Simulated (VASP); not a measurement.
Calculation: PBEsol GGA, VASP's PBE PAW potentials (set 64) (plane waves; VASP).

A VASP calculation is set up with these files.

**KPOINTS**
```
k-points along high-symmetry lines
15
Line-mode
Reciprocal
  0.000000   0.000000   0.000000 ! GAMMA
  0.500000   0.000000   0.500000 ! X

  0.500000   0.000000   0.500000 ! X
  0.625000   0.250000   0.625000 ! U

  0.375000   0.375000   0.750000 ! K
  0.000000   0.000000   0.000000 ! GAMMA

  0.000000   0.000000   0.000000 ! GAMMA
  0.500000   0.500000   0.500000 ! L

  0.500000   0.500000   0.500000 ! L
  0.500000   0.250000   0.750000 ! W

  0.500000   0.250000   0.750000 ! W
  0.500000   0.000000   0.500000 ! X
```

**INCAR**
```
SYSTEM=Yb
PREC=Accurate; ENCUT=400; LREAL=.FALSE.
LASPH=.TRUE.; ICHARG=11
EDIFF=1E-7; NELM=100; ALGO=Normal
LMAXMIX=6
ISMEAR=0; SIGMA=0.05
GGA=PS
LWAVE=.FALSE.; LCHARG=.FALSE.; LORBIT=11
```

POSCAR:
```
Yb
5.2808850
  0.0000000000   0.5000000465   0.5000000465
  0.5000000465   0.0000000000   0.5000000465
  0.5000000465   0.5000000465   0.0000000000
Yb
1
direct
  0.0000000000   0.0000000000   0.0000000000
```

POTCAR, in this order: Yb_2 (PBE.64 set). Program: vasp_std. Read from the step before: CHGCAR.

Output

File OSZICAR:
```
       N       E                     dE             d eps       ncg     rms          rms(c)
DAV:   1     0.165248153622E+01    0.16525E+01   -0.38952E+03  1504   0.713E+02
DAV:   2    -0.208646681820E+01   -0.37389E+01   -0.36617E+01  1744   0.446E+01
DAV:   3    -0.210892964217E+01   -0.22463E-01   -0.22386E-01  2040   0.397E+00
DAV:   4    -0.210898584903E+01   -0.56207E-04   -0.56206E-04  2024   0.146E-01
DAV:   5    -0.210898588583E+01   -0.36804E-07   -0.36674E-07  1920   0.309E-03
DAV:   6    -0.210898588580E+01    0.32969E-10   -0.31631E-10  1912   0.109E-04
   1 F= -.21089859E+01 E0= -.21081123E+01  d E =-.174710E-02
```

File OUTCAR:
```
 val. band max:        1.5999013859   @ k =   0.5000   0.3214   0.6786

 cond. band min:       1.6283244968   @ k =   0.5000   0.3393   0.6607



 k-point     1 :       0.0000    0.0000    0.0000
  band No.  band energies     occupation
      1     -21.3357      2.00000
      2     -21.3357      2.00000
      3     -21.3357      2.00000
      4      -3.5296      2.00000
      5       4.6910      0.00000
      6       4.6910      0.00000
      7       4.6910      0.00000
      8       6.8782      0.00000

 k-point     2 :       0.0357    0.0000    0.0357
  band No.  band energies     occupation
      1     -21.3402      2.00000
      2     -21.3373      2.00000
      3     -21.3373      2.00000
      4      -3.4900      2.00000
      5       4.6260      0.00000
      6       4.7109      0.00000
      7       4.7109      0.00000
      8       6.7971      0.00000

 k-point     3 :       0.0714    0.0000    0.0714
  band No.  band energies     occupation
      1     -21.3535      2.00000
      2     -21.3421      2.00000
      3     -21.3421      2.00000
      4      -3.3719      2.00000
      5       4.4453      0.00000
      6       4.7707      0.00000
      7       4.7707      0.00000
      8       6.5633      0.00000

 k-point     4 :       0.1071    0.0000    0.1071
  band No.  band energies     occupation
      1     -21.3747      2.00000
      2     -21.3497      2.00000
      3     -21.3497      2.00000
      4      -3.1778      2.00000
      5       4.1830      0.00000
      6       4.8711      0.00000
      7       4.8711      0.00000
      8       6.2049      0.00000

 k-point     5 :       0.1429    0.0000    0.1429
  band No.  band energies     occupation
      1     -21.4026      2.00000
      2     -21.3599      2.00000
      3     -21.3599      2.00000
      4      -2.9120      2.00000
      5       3.8755      0.00000
      6       5.0129      0.00000
      7       5.0129      0.00000
      8       5.7622      0.00000
...
```

The filled 4f shell of divalent Yb is frozen in the core of the potential, so the 4f levels are missing from the bands. Fcc Yb is a metal at ambient pressure. The printed band edges, 0.03 eV apart, lie at neighbouring k-points of a coarse path, without spin–orbit coupling, and don't show a real gap. The density is held fixed in this step, so its total energy and stress have no physical meaning.

The crystal is elemental Yb in the fcc structure, run without spin polarization. It was relaxed first, which changed the volume by -11 %.
